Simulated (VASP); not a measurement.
# LaN (Pm-3m) in VASP: further runs, part 2 of 2

VASP 6.6.1. The steps go on from the part before.

**4. Relaxation of cell and atoms, LDA**

Contents of INCAR:

```
PREC = Accurate
ENCUT = 600
EDIFF = 1E-6
ISMEAR = 0
SIGMA = 0.1
LREAL = False
LASPH = True
NELM = 100
ALGO = Normal
ISIF = 3
LWAVE = False
LCHARG = False
IBRION = 2
NSW = 100
EDIFFG = -0.05
```

Contents of KPOINTS:

```
regular mesh
0
Gamma
  6 6 6
```

Contents of POSCAR:

```
LaN
1.0
    2.9902100000      0.0000000000      0.0000000000
    0.0000000000      2.9902100000      0.0000000000
    0.0000000000      0.0000000000      2.9902100000
La N
1 1
Direct
    0.0000000000      0.0000000000      0.0000000000
    0.5000000000      0.5000000000      0.5000000000
```

Potentials or basis: VASP PAW LDA potentials, release 64 (La, N).

On the command line:

```sh
$ cat potpaw_LDA.64/La/POTCAR potpaw_LDA.64/N/POTCAR > POTCAR
$ mpirun -np 1 vasp_std > vasp.out
```

OUTCAR:

```text
PREC = Accurate
   ENCUT = 600
   EDIFF = 1E-6
   ISMEAR = 0
   LREAL = False
   LASPH = True
   NELM = 100
   ISIF = 3
   IBRION = 2
   NSW = 100
   EDIFFG = -0.05

 ion  position               nearest neighbor table
   1  0.000  0.000  0.000-   2 2.59   2 2.59   2 2.59   2 2.59   2 2.59   2 2.59   2 2.59   2 2.59

   2  0.500  0.500  0.500-   1 2.59   1 2.59   1 2.59   1 2.59   1 2.59   1 2.59   1 2.59   1 2.59

  LATTYP: Found a simple cubic cell.
 ALAT       =     2.9902100000

  Lattice vectors:

 A1 = (   2.9902100000,   0.0000000000,   0.0000000000)
 A2 = (   0.0000000000,   2.9902100000,   0.0000000000)
 A3 = (   0.0000000000,   0.0000000000,   2.9902100000)

Analysis of symmetry for initial positions (statically):
=====================================================================
 Subroutine PRICEL returns:
 Original cell was already a primitive cell.

 Routine SETGRP: Setting up the symmetry group for a
[... 220 lines left out ...]
      8       9.3209      0.00220
      9       9.3209      0.00220
     10       9.3209      0.00220
     11      12.0538      0.00000
     12      12.0538      0.00000
[... 318 lines left out ...]
--------------------------------------- Ionic step        3  -------------------------------------------

 number of electron      15.9999999 magnetization

 Free energy of the ion-electron system (eV)
  ---------------------------------------------------
  ext. energy  EPLUGINS =         0.00000000
  ---------------------------------------------------
  free energy    TOTEN  =       -16.54609906 eV

  energy without entropy =      -16.54228489  energy(sigma->0) =      -16.54419197

 E-fermi :  10.5355     XC(G=0): -12.1576

 val. band max:       10.5192357547   @ k =   0.1667   0.0000   0.0000
 cond. band min:      10.6653736371   @ k =   0.3333   0.0000   0.0000
 fundamental gap:      0.1461378824
 Fermi energy:        10.5354711202

 k-point     1 :       0.0000    0.0000    0.0000
  band No.  band energies     occupation
      1     -21.4273      2.00000
      2      -3.5171      2.00000
      3      -3.5171      2.00000
      4      -3.5171      2.00000
      5      -1.6701      2.00000
      6       9.8627      2.00000
      7       9.8627      2.00000
      8      10.8374      0.00002
      9      10.8374      0.00002
     10      10.8374      0.00002
     11      13.8853      0.00000
     12      13.8853      0.00000
[... 312 lines left out ...]
  FREE ENERGIE OF THE ION-ELECTRON SYSTEM (eV)
  ---------------------------------------------------
  free  energy   TOTEN  =       -16.5460990583 eV

  energy  without entropy=      -16.5422848859  energy(sigma->0) =      -16.54419197

 reached required accuracy - stopping structural energy minimisation
```

OSZICAR:

```text
N       E                     dE             d eps       ncg     rms          rms(c)
DAV:   1     0.139006088479E+03    0.13901E+03   -0.68891E+03   488   0.249E+03
DAV:   2     0.259447262601E+01   -0.13641E+03   -0.13099E+03   680   0.297E+02
DAV:   3    -0.173971861270E+02   -0.19992E+02   -0.19260E+02   724   0.135E+02
[... 35 lines left out ...]
DAV:   5    -0.165438161351E+02   -0.61787E-03   -0.47263E-03   708   0.835E-01    0.313E-01
DAV:   6    -0.165461306122E+02   -0.23145E-02   -0.63729E-03   756   0.656E-01    0.116E-01
DAV:   7    -0.165461233242E+02    0.72880E-05   -0.63461E-04   776   0.367E-01    0.423E-02
DAV:   8    -0.165460992261E+02    0.24098E-04   -0.68424E-05   820   0.114E-01    0.166E-02
DAV:   9    -0.165460990583E+02    0.16776E-06   -0.73499E-06   764   0.402E-02
   3 F= -.16546099E+02 E0= -.16544192E+02  d E =-.167863E+00
```

CONTCAR:

```text
LaN
   1.00000000000000
     3.1007579377270402   -0.0000000000000000    0.0000000000000000
    -0.0000000000000000    3.1007579377270402   -0.0000000000000000
    -0.0000000000000000   -0.0000000000000000    3.1007579377270402
  La              N
     1     1
Direct
     0.0000000000000000    0.0000000000000000    0.0000000000000000
     0.5000000000000000    0.5000000000000000    0.5000000000000000

  0.00000000E+00  0.00000000E+00  0.00000000E+00
  0.00000000E+00  0.00000000E+00  0.00000000E+00
```

Run time: 26 s. Hardware: 1 thread of Intel Xeon Platinum 8259CL at 2.50GHz (Skylake/Cascade Lake), shared host; peak memory 0.15 GiB.

What came out:

| Property | Result |
| --- | --- |
| Free energy | -16.5461 eV |
| Relaxed volume | 14.91 Å³/atom |
| Relaxed cell | a = 3.101 Å, b = 3.101 Å, c = 3.101 Å, α = 90.00°, β = 90.00°, γ = 90.00° |
| Space group after relaxing (to 0.05 Å) | Pm-3m (No. 221) |
| Energy gained by relaxing | 83.9 meV/atom |
| Ionic steps | 3 |
| Pressure after relaxing | -0.4 GPa |
| Band gap on the k mesh | none (metal or under the smearing width) |

Step by step:
```
step  energy change (eV)  largest force (eV/Å)  pressure (GPa)  volume (Å³)
   1              0.0000                0.0000           19.55        26.74
   2              0.0161                0.0000          -13.95        33.56
   3             -0.1679                0.0000           -0.36        29.81
```

Final structure:
```cif
data_structure
_symmetry_space_group_name_H-M 'P 1'
_symmetry_Int_Tables_number 1
_cell_length_a 3.1008
_cell_length_b 3.1008
_cell_length_c 3.1008
_cell_angle_alpha 90.000
_cell_angle_beta 90.000
_cell_angle_gamma 90.000
_cell_volume 29.81
loop_
_atom_site_label
_atom_site_type_symbol
_atom_site_fract_x
_atom_site_fract_y
_atom_site_fract_z
_atom_site_occupancy
La1 La 0.00000 0.00000 0.00000 1
N1 N 0.50000 0.50000 0.50000 1
```

Caveat: the relaxation stopped at a loose force limit of 0.05 eV/Å, so its end isn't a converged minimum.

**5. Overview**

```csv
task,cell,cutoff (eV),gap on the mesh (eV),pressure (GPa)
single point,"Pm-3m, 13.37 Å³/atom",520,none,19.6
single point,"Pm-3m, 14.87 Å³/atom",520,none,0.0
relaxation of cell and atoms,relaxed,600,none,-0.4
```

Alike in all rows: level LDA; potentials or basis VASP PAW LDA potentials, release 64 (La, N); no spin polarisation; k mesh 6 × 6 × 6; smearing gaussian 0.1 eV.

Caveats: so large a pressure means that the cell lies far from this level's equilibrium, or that cutoff or potentials fall short (some runs); the relaxation stopped at a loose force limit of 0.05 eV/Å, so its end isn't a converged minimum (some runs).

Absolute energies hang on the potentials; compare differences alone.
